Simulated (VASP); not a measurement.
Calculation: PBE GGA, VASP's PBE PAW potentials (set 64) (plane waves; VASP).

VASP ran on this input.

File KPOINTS:
```
Automatic mesh
0
Gamma
8 8 8
0 0 0
```

INCAR:
```
! general
SYSTEM = Be2C
PREC   = Accurate
ENCUT  = 520
LREAL  = .FALSE.
LASPH  = .TRUE.

! electronic loop
EDIFF  = 1E-6
NELM   = 100
ALGO   = Normal
IMIX   = 1
AMIX   = 0.1
BMIX   = 0.0001

! smearing
ISMEAR = 0
SIGMA  = 0.05

! functional
GGA    = PE

! ions
ISIF   = 2

! output
LWAVE  = .FALSE.
LCHARG = .FALSE.
```

File POSCAR:
```
Be2C
1.0
  0.0000000000   2.2134000000   2.2134000000
  2.2134000000   0.0000000000   2.2134000000
  2.2134000000   2.2134000000   0.0000000000
Be C
2 1
Cartesian
  1.1067000000   1.1067000000   1.1067000000
  3.3201000000   3.3201000000   3.3201000000
  0.0000000000   0.0000000000   0.0000000000
```

POTCAR, in this order: Be C (PBE.64 set). Program: vasp_std.

What VASP printed:

File OSZICAR:
```
       N       E                     dE             d eps       ncg     rms          rms(c)
DAV:   1     0.549939543690E+01    0.54994E+01   -0.42088E+03   464   0.929E+02
DAV:   2    -0.180189186402E+02   -0.23518E+02   -0.22533E+02   752   0.127E+02
DAV:   3    -0.184351418568E+02   -0.41622E+00   -0.41622E+00   544   0.180E+01
DAV:   4    -0.184367154220E+02   -0.15736E-02   -0.15736E-02   752   0.123E+00
DAV:   5    -0.184367169563E+02   -0.15343E-05   -0.15343E-05   560   0.271E-02    0.515E+00
DAV:   6    -0.180033722615E+02    0.43334E+00   -0.35562E-01   528   0.325E+00    0.403E+00
DAV:   7    -0.177570653171E+02    0.24631E+00   -0.20345E-01   600   0.258E+00    0.325E+00
DAV:   8    -0.176156035332E+02    0.14146E+00   -0.10763E-01   528   0.184E+00    0.269E+00
DAV:   9    -0.175331165236E+02    0.82487E-01   -0.60582E-02   600   0.142E+00    0.228E+00
DAV:  10    -0.174842751956E+02    0.48841E-01   -0.32965E-02   544   0.103E+00    0.197E+00
DAV:  11    -0.174548425820E+02    0.29433E-01   -0.18646E-02   584   0.788E-01    0.173E+00
DAV:  12    -0.174367699802E+02    0.18073E-01   -0.10318E-02   568   0.583E-01    0.153E+00
DAV:  13    -0.174254389496E+02    0.11331E-01   -0.58483E-03   584   0.445E-01    0.137E+00
DAV:  14    -0.174181804681E+02    0.72585E-02   -0.32887E-03   576   0.339E-01    0.122E+00
DAV:  15    -0.174134267721E+02    0.47537E-02   -0.18773E-03   592   0.262E-01    0.110E+00
DAV:  16    -0.174102457521E+02    0.31810E-02   -0.10726E-03   592   0.205E-01    0.988E-01
DAV:  17    -0.174080732803E+02    0.21725E-02   -0.62088E-04   624   0.162E-01    0.888E-01
DAV:  18    -0.174065619016E+02    0.15114E-02   -0.36298E-04   608   0.131E-01    0.798E-01
DAV:  19    -0.174054933662E+02    0.10685E-02   -0.21641E-04   648   0.109E-01    0.717E-01
DAV:  20    -0.174047275108E+02    0.76586E-03   -0.13091E-04   608   0.910E-02    0.644E-01
DAV:  21    -0.174041723685E+02    0.55514E-03   -0.81359E-05   624   0.777E-02    0.578E-01
DAV:  22    -0.174037662951E+02    0.40607E-03   -0.51933E-05   560   0.672E-02    0.518E-01
DAV:  23    -0.174034671692E+02    0.29913E-03   -0.34647E-05   616   0.592E-02    0.465E-01
DAV:  24    -0.174032456263E+02    0.22154E-03   -0.23309E-05   528   0.520E-02    0.417E-01
DAV:  25    -0.174030808840E+02    0.16474E-03   -0.16597E-05   568   0.465E-02    0.373E-01
DAV:  26    -0.174029580360E+02    0.12285E-03   -0.11918E-05   512   0.414E-02    0.334E-01
DAV:  27    -0.174028662471E+02    0.91789E-04   -0.89045E-06   528   0.373E-02    0.299E-01
DAV:  28    -0.174027975883E+02    0.68659E-04   -0.67593E-06   488   0.335E-02    0.268E-01
DAV:  29    -0.174027462059E+02    0.51382E-04   -0.52547E-06   528   0.303E-02    0.240E-01
DAV:  30    -0.174027077552E+02    0.38451E-04   -0.41239E-06   472   0.274E-02    0.215E-01
DAV:  31    -0.174026789975E+02    0.28758E-04   -0.32835E-06   504   0.247E-02    0.192E-01
DAV:  32    -0.174026575105E+02    0.21487E-04   -0.26266E-06   480   0.223E-02    0.172E-01
DAV:  33    -0.174026414770E+02    0.16033E-04   -0.21151E-06   480   0.202E-02    0.154E-01
DAV:  34    -0.174026295320E+02    0.11945E-04   -0.17028E-06   456   0.182E-02    0.138E-01
DAV:  35    -0.174026206466E+02    0.88854E-05   -0.13620E-06   328   0.164E-02    0.123E-01
DAV:  36    -0.174026140545E+02    0.65920E-05   -0.12130E-06   352   0.149E-02    0.110E-01
DAV:  37    -0.174026091740E+02    0.48805E-05   -0.93492E-07   248   0.135E-02    0.988E-02
DAV:  38    -0.174026055729E+02    0.36012E-05   -0.80307E-07   248   0.120E-02    0.884E-02
DAV:  39    -0.174026029254E+02    0.26475E-05   -0.61889E-07   272   0.105E-02    0.791E-02
DAV:  40    -0.174026009808E+02    0.19445E-05   -0.49765E-07   248   0.947E-03    0.708E-02
DAV:  41    -0.174025995558E+02    0.14250E-05   -0.40980E-07   232   0.858E-03    0.634E-02
DAV:  42    -0.174025985133E+02    0.10425E-05   -0.33160E-07   232   0.775E-03    0.567E-02
DAV:  43    -0.174025977514E+02    0.76195E-06   -0.27291E-07   232   0.698E-03
   1 F= -.17402598E+02 E0= -.17402598E+02  d E =-.511784E-18
```

File OUTCAR:
```
------------------------ aborting loop because EDIFF is reached ----------------------------------------
  FORCE on cell =-STRESS in cart. coord.  units (eV):
  Direction    XX          YY          ZZ          XY          YZ          ZX
  --------------------------------------------------------------------------------------
  Total       -1.5865234     -1.5865234     -1.5865234      0.0000000      0.0000000     -0.0000000
  in kB     -117.2053301   -117.2053301   -117.2053301      0.0000000      0.0000000     -0.0000000
  external PRESSURE =    -117.2053301 kB  Pullay stress =       0.0000000 kB
  volume of cell :       21.69
      direct lattice vectors                 reciprocal lattice vectors
     0.000000000  2.213400000  2.213400000    -0.225896810  0.225896810  0.225896810
     2.213400000  0.000000000  2.213400000     0.225896810 -0.225896810  0.225896810
     2.213400000  2.213400000  0.000000000     0.225896810  0.225896810 -0.225896810
  FREE ENERGIE OF THE ION-ELECTRON SYSTEM (eV)
  ---------------------------------------------------
  free  energy   TOTEN  =       -17.4025977514 eV

  energy  without entropy=      -17.4025977514  energy(sigma->0) =      -17.40259775
```
(Selected blocks of OUTCAR.)

The compound is Be2C in the antifluorite structure. The cell was not relaxed at this level. The run is one of a series of settings (AMIX = 0.1, BMIX = 0.0001, IMIX = 1 against the base run), some of them coarse on purpose.
